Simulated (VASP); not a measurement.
# TlRhO2 (alpha-NaFeO2 type (invented)) (R-3m) in VASP: notebook

Runs on TlRhO2 (alpha-NaFeO2 type (invented)). Level: PBEsol. Tasks: single point, relaxation of cell and atoms.

Everything below comes from runs of VASP 6.6.1. Logs are shortened: lines on timing, memory, paths and dates and some standing lists are left out, and cuts for length are marked.

## 1. The cell of the first run

Symmetry: R-3m, No. 166, trigonal system. Conventional cell: a = 3.160 Å, b = 3.160 Å, c = 18.814 Å, α = 90.00°, β = 90.00°, γ = 120.00°. Tl (site symmetry -3m) has 6 O at 2.86 Å and 6 Tl at 3.16 Å and 6 Rh at 3.63 Å within 3.8 Å. Rh (site symmetry -3m) has 6 O at 2.05 Å within 2.7 Å. O (site symmetry 3m) has 3 Rh at 2.05 Å and 3 O at 2.60 Å within 2.7 Å.

## 2. Single point, PBEsol

Contents of INCAR:

```
SYSTEM = TlRhO2
ALGO = Normal ; EDIFF = 1E-6
ENCUT = 520 ; GGA = PS
ISIF = 2 ; ISMEAR = 0
LASPH = .True. ; LCHARG = .False.
LREAL = .False. ; LWAVE = .False.
NBANDS = 28 ; NELM = 100
PREC = Accurate ; SIGMA = 0.1
```

Contents of KPOINTS:

```
k-points
0
Gamma
  6 6 6
  0 0 0
```

Contents of POSCAR:

```
TlRhO2
1.0
    1.5801655605      0.9123090117      6.2714947943
   -1.5801655605      0.9123090117      6.2714947943
    0.0000000000     -1.8246180234      6.2714947943
Tl Rh O
1 1 2
Direct
    1.0000000000      0.0000000000      0.0000000000
    0.5000000000      0.5000000000      0.5000000000
    0.2160076656      0.2160076656      0.2160076656
    0.7839923344      0.7839923344      0.7839923344
```

Potentials or basis: VASP PAW PBE potentials, release 64 (Tl_d, Rh_pv, O).

Launch:

```console
$ cat potpaw_PBE.64/Tl_d/POTCAR potpaw_PBE.64/Rh_pv/POTCAR potpaw_PBE.64/O/POTCAR > POTCAR
$ mpirun -np 1 vasp_std > vasp.out
```

OUTCAR:

```text
SYSTEM = TlRhO2
   EDIFF = 1E-6
   ENCUT = 520
   GGA = PS
   ISIF = 2
   ISMEAR = 0
   LASPH = .True.
   LREAL = .False.
   NELM = 100
   PREC = Accurate

 ion  position               nearest neighbor table
   1  0.000  0.000  0.000-   4 2.86   3 2.86   4 2.86   4 2.86   3 2.86   3 2.86   2 3.63   2 3.63
                             2 3.63   2 3.63   2 3.63   2 3.63
   2  0.500  0.500  0.500-   3 2.05   4 2.05   3 2.05   3 2.05   4 2.05   4 2.05   1 3.63   1 3.63
                             1 3.63   1 3.63   1 3.63   1 3.63
   3  0.216  0.216  0.216-   2 2.05   2 2.05   2 2.05   1 2.86   1 2.86   1 2.86
   4  0.784  0.784  0.784-   2 2.05   2 2.05   2 2.05   1 2.86   1 2.86   1 2.86

  LATTYP: Found a trigonal (rhomboedric) cell.
 ALAT       =     6.5315295212
 COS(alpha) =     0.8829408431

  Lattice vectors:

 A1 = (   1.5801655605,   0.9123090117,   6.2714947943)
 A2 = (  -1.5801655605,   0.9123090117,   6.2714947943)
 A3 = (   0.0000000000,  -1.8246180234,   6.2714947943)

Analysis of symmetry for initial positions (statically):
=====================================================================
 Subroutine PRICEL returns:
 Original cell was already a primitive cell.

 Routine SETGRP: Setting up the symmetry group for a
 trigonal (rhombohedral) supercell.

 Subroutine GETGRP returns: Found 12 space group operations
 (whereof 12 operations were pure point group operations)
 out of a pool of 12 trial point group operations.

The static configuration has the point symmetry D_3d.

Analysis of symmetry for dynamics (positions and initial velocities):
=====================================================================
 Subroutine PRICEL returns:
 Original cell was already a primitive cell.

 Routine SETGRP: Setting up the symmetry group for a
 trigonal (rhombohedral) supercell.

 Subroutine GETGRP returns: Found 12 space group operations
 (whereof 12 operations were pure point group operations)
 out of a pool of 12 trial point group operations.

The dynamic configuration has the point symmetry D_3d.

 Subroutine INISYM returns: Found 12 space group operations
 (whereof 12 operations are pure point group operations),
 and found     1 'primitive' translations

----------------------------------------------------------------------------------------

                                     Primitive cell

  volume of cell :      54.2459

  direct lattice vectors                    reciprocal lattice vectors
     1.580165561  0.912309012  6.271494794     0.316422540  0.182686639  0.053150540
    -1.580165561  0.912309012  6.271494794    -0.316422540  0.182686639  0.053150540
     0.000000000 -1.824618023  6.271494794     0.000000000 -0.365373277  0.053150540

  length of vectors
     6.531529521  6.531529521  6.531529521     0.369218921  0.369218921  0.369218921

  position of ions in fractional coordinates (direct lattice)
     0.000000000  0.000000000  0.000000000
     0.500000000  0.500000000  0.500000000
     0.216007666  0.216007666  0.216007666
     0.783992334  0.783992334  0.783992334

  ion indices of the primitive-cell ions
   primitive index   ion index
                 1           1
                 2           2
                 3           3
                 4           4

----------------------------------------------------------------------------------------

 KPOINTS: k-points

Automatic generation of k-mesh.
 Grid dimensions read from file:
 generate k-points for:    6    6    6

 Generating k-lattice:

  Cartesian coordinates                     Fractional coordinates (reciprocal lattice)
     0.052737090  0.030447773  0.008858423     0.166666667  0.000000000  0.000000000
    -0.052737090  0.030447773  0.008858423     0.000000000  0.166666667  0.000000000
     0.000000000 -0.060895546  0.008858423     0.000000000  0.000000000  0.166666667

  Length of vectors
     0.061536487  0.061536487  0.061536487

  Shift w.r.t. Gamma in fractional coordinates (k-lattice)
     0.000000000  0.000000000  0.000000000

 Subroutine IBZKPT returns following result:
 ===========================================

 Found     32 irreducible k-points:

 Following reciprocal coordinates:
            Coordinates               Weight
  0.000000  0.000000  0.000000      1.000000
  0.166667  0.000000  0.000000      6.000000
  0.333333  0.000000  0.000000      6.000000
  0.500000  0.000000  0.000000      3.000000
  0.166667  0.166667  0.000000      6.000000
  0.333333  0.166667  0.000000     12.000000
[... 16 lines left out ...]
  0.500000  0.500000  0.166667      6.000000
 -0.333333  0.500000  0.166667     12.000000
 [... further k-points ...]
   k-points           NKPTS =     32   k-points in BZ     NKDIM =     32   number of bands    NBANDS=     28
   number of dos      NEDOS =    301   number of ions     NIONS =      4
   total plane-waves  NPLWV = 125000
   dimension x,y,z NGX =    50 NGY =   50 NGZ =   50
   dimension x,y,z NGXF=   100 NGYF=  100 NGZF=  100
   ions per type =               1   1   2
   NGX,Y,Z   is equivalent  to a cutoff of  12.73, 12.73, 12.73 a.u.
   NGXF,Y,Z  is equivalent  to a cutoff of  25.45, 25.45, 25.45 a.u.
 SYSTEM =  TlRhO2
   PREC   = accura    normal or accurate (medium, high low for compatibility)
   ISTART =      0    job   : 0-new  1-cont  2-samecut
   ICHARG =      2    charge: 1-file 2-atom 10-const
   ISPIN  =      1    spin polarized calculation?
   LNONCOLLINEAR =      F non collinear calculations
   LSORBIT =      F    spin-orbit coupling
   LASPH  =      T    aspherical Exc in radial PAW
   ENCUT  =  520.0 eV  38.22 Ry    6.18 a.u.  12.14 12.14 12.14*2*pi/ulx,y,z
   NELM   =    100;   NELMIN=  2; NELMDL= -5     # of ELM steps
   EDIFF  = 0.1E-05   stopping-criterion for ELM
   LREAL  =      F    real-space projection
   EDIFFG = 0.1E-04   stopping-criterion for IOM
   NSW    =      0    number of steps for IOM
   IBRION =     -1    ionic relax: 0-MD 1-quasi-New 2-CG
   NFREE  =      0    steps in history (QN), initial steepest desc. (CG)
   ISIF   =      2    stress and relaxation
   ISYM   =      2    0-nonsym 1-usesym 2-fastsym
   POTIM  = 0.5000    time-step for ionic-motion
   TEBEG  =    0.0;   TEEND  =   0.0 temperature during run
   PSTRESS=    0.0 pullay stress
   NELECT =      40.0000    total number of electrons
   NUPDOWN=      -1.0000    fix difference up-down
   EMIN   =  10.00;   EMAX   =-10.00  energy-range for DOS
   EFERMI =   0.00;   METHOD = LEGACY
   ISMEAR =     0;   SIGMA  =   0.10  broadening in eV -4-tet -1-fermi 0-gaus
   EFERMI_NEDOS =   21; number of points for ismear=-14 and -15
   IALGO  =     38    algorithm
   IMIX   =      4    mixing-type and parameters
     AMIX     =   0.40;   BMIX     =  1.00
     AMIX_MAG =   1.60;   BMIX_MAG =  1.00
  volume/ion in A,a.u.               =      13.56        91.52
  Fermi-wavevector in a.u.,A,eV,Ry     =   1.479015  2.794933 29.762540  2.187485
  Thomas-Fermi vector in A             =   2.593225
   LORBIT       =      0    0 simple, 1 ext, 2 COOP (PROOUT), +10 PAW based schemes
   GGA     = PS    functional components
   LHFCALC =     F    Hartree Fock is set to
   AEXX    =    0.0000 exact exchange contribution
   IVDW    =     0    specifies the selected vdW correction
   LEPSILON=     F    determine dielectric tensor
   LRPA    =     F    only Hartree local field effects (RPA)
 non-spin polarized calculation
 Gauss-broadening in eV      SIGMA  =   0.10
  energy-cutoff  :      520.00
  volume of cell :       54.25
 maximum number of plane-waves:      1478
 NGX is ok and might be reduce to    50
   NGX = 25   NGY = 25   NGZ = 25

 number of electron      40.0000000 magnetization

 Free energy of the ion-electron system (eV)
  ---------------------------------------------------
  ext. energy  EPLUGINS =         0.00000000
  ---------------------------------------------------
  free energy    TOTEN  =       -23.92824784 eV

  energy without entropy =      -23.91885443  energy(sigma->0) =      -23.92355113

 E-fermi :   7.6790     XC(G=0): -12.0211

 val. band max:        7.6708100884   @ k =   0.3333   0.3333   0.1667
 cond. band min:       7.6826413139   @ k =   0.1667   0.0000   0.0000
 fundamental gap:      0.0118312255
 Fermi energy:         7.6790087562

 k-point     1 :       0.0000    0.0000    0.0000
  band No.  band energies     occupation
      1     -39.1104      2.00000
      2     -39.1104      2.00000
      3     -38.9227      2.00000
      4     -12.0438      2.00000
      5     -10.3522      2.00000
      6      -4.5441      2.00000
[... 20 lines left out ...]
     27      19.4813      0.00000
     28      20.3624      0.00000

 k-point     2 :       0.1667    0.0000    0.0000
  band No.  band energies     occupation
      1     -39.1441      2.00000
      2     -39.1180      2.00000
      3     -38.9173      2.00000
      4     -11.7819      2.00000
      5     -10.4863      2.00000
      6      -4.4214      2.00000
[... 20 lines left out ...]
     27      18.2049      0.00000
     28      19.9099      0.00000

 k-point     3 :       0.3333    0.0000    0.0000
  band No.  band energies     occupation
      1     -39.2110      2.00000
      2     -39.1332      2.00000
      3     -38.9066      2.00000
      4     -11.2457      2.00000
      5     -10.7126      2.00000
      6      -4.6108      2.00000
[... 20 lines left out ...]
     27      17.6263      0.00000
     28      20.0412      0.00000

 k-point     4 :       0.5000    0.0000    0.0000
  band No.  band energies     occupation
      1     -39.2442      2.00000
      2     -39.1408      2.00000
      3     -38.9012      2.00000
      4     -11.0489      2.00000
      5     -10.7251      2.00000
      6      -4.7185      2.00000
[... 20 lines left out ...]
     27      18.3449      0.00000
     28      18.9334      0.00000

 k-point     5 :       0.1667    0.1667    0.0000
  band No.  band energies     occupation
      1     -39.1441      2.00000
      2     -39.1180      2.00000
      3     -38.9173      2.00000
      4     -11.7784      2.00000
      5     -10.4918      2.00000
      6      -4.4199      2.00000
[... 20 lines left out ...]
     27      18.2001      0.00000
     28      19.7888      0.00000

 k-point     6 :       0.3333    0.1667    0.0000
  band No.  band energies     occupation
      1     -39.1879      2.00000
      2     -39.1359      2.00000
      3     -38.9093      2.00000
      4     -11.3681      2.00000
      5     -10.6764      2.00000
      6      -4.3438      2.00000
[... 463 lines left out ...]
      5     -10.7847      2.00000
      6      -4.4524      2.00000
[... 20 lines left out ...]
     27      18.0905      0.00000
     28      19.5931      0.00000

 k-point    22 :      -0.1667    0.3333    0.1667
  band No.  band energies     occupation
      1     -39.2268      2.00000
      2     -39.1584      2.00000
      3     -38.9012      2.00000
      4     -10.9850      2.00000
      5     -10.7923      2.00000
      6      -4.4499      2.00000
[... 20 lines left out ...]
     27      18.0917      0.00000
     28      19.4621      0.00000

 k-point    23 :       0.5000    0.5000    0.1667
  band No.  band energies     occupation
      1     -39.2110      2.00000
      2     -39.1332      2.00000
      3     -38.9066      2.00000
      4     -11.2377      2.00000
      5     -10.7205      2.00000
      6      -4.6112      2.00000
[... 20 lines left out ...]
     27      17.8175      0.00000
     28      19.3708      0.00000

 k-point    24 :      -0.3333    0.5000    0.1667
  band No.  band energies     occupation
      1     -39.2268      2.00000
      2     -39.1584      2.00000
      3     -38.9012      2.00000
      4     -10.9924      2.00000
      5     -10.7837      2.00000
      6      -4.4523      2.00000
[... 20 lines left out ...]
     27      17.9879      0.00000
     28      19.9708      0.00000

 [... further k-points ...]
[... 5 lines left out ...]
  --------------------------------------------------------------------------------------
  -------------------------------------------------------------------------------------
  Total       -0.0212044     -0.0212044     -0.0415068      0.0000000     -0.0000000      0.0000000
  in kB       -0.6262821     -0.6262821     -1.2259233      0.0000000     -0.0000000      0.0000000
  external PRESSURE =      -0.8261625 kB  Pullay stress =       0.0000000 kB

 VOLUME and BASIS-vectors are now :
 -----------------------------------------------------------------------------
  energy-cutoff  :      520.00
  volume of cell :       54.25
      direct lattice vectors                 reciprocal lattice vectors
     1.580165561  0.912309012  6.271494794     0.316422540  0.182686639  0.053150540
    -1.580165561  0.912309012  6.271494794    -0.316422540  0.182686639  0.053150540
     0.000000000 -1.824618023  6.271494794     0.000000000 -0.365373277  0.053150540

 POSITION                                       TOTAL-FORCE (eV/Angst)
 -----------------------------------------------------------------------------------
      0.00000      0.00000      0.00000         0.000000     -0.000000     -0.000000
      0.00000      0.00000      9.40724        -0.000000      0.000000      0.000000
      0.00000      0.00000      4.06407         0.000000     -0.000000      0.000540
      0.00000      0.00000     14.75041         0.000000     -0.000000     -0.000540
 -----------------------------------------------------------------------------------
    total drift:                                0.000000      0.000000      0.000000

  FREE ENERGIE OF THE ION-ELECTRON SYSTEM (eV)
  ---------------------------------------------------
  free  energy   TOTEN  =       -23.9282478352 eV

  energy  without entropy=      -23.9188544279  energy(sigma->0) =      -23.92355113
```

Wall time 91 s (1 thread of AMD EPYC 9R45 (Zen 5), shared host); peak memory 0.35 GiB.

Results:

| Item | Value |
| --- | --- |
| Free energy | -23.9282 eV |
| Pressure | -0.1 GPa |
| Band gap on the k mesh | zero (band 20 reaches 7.74 eV, above the bottom of band 21 at 6.96 eV) |

Caveat: the k points lie up to 0.39 Å⁻¹ apart; the PAW data sets were made with another functional, which shifts forces and pressure a little; spin-orbit coupling is left out, which moves the levels of the heavy elements.

(Part 1 of 2 ends here.)
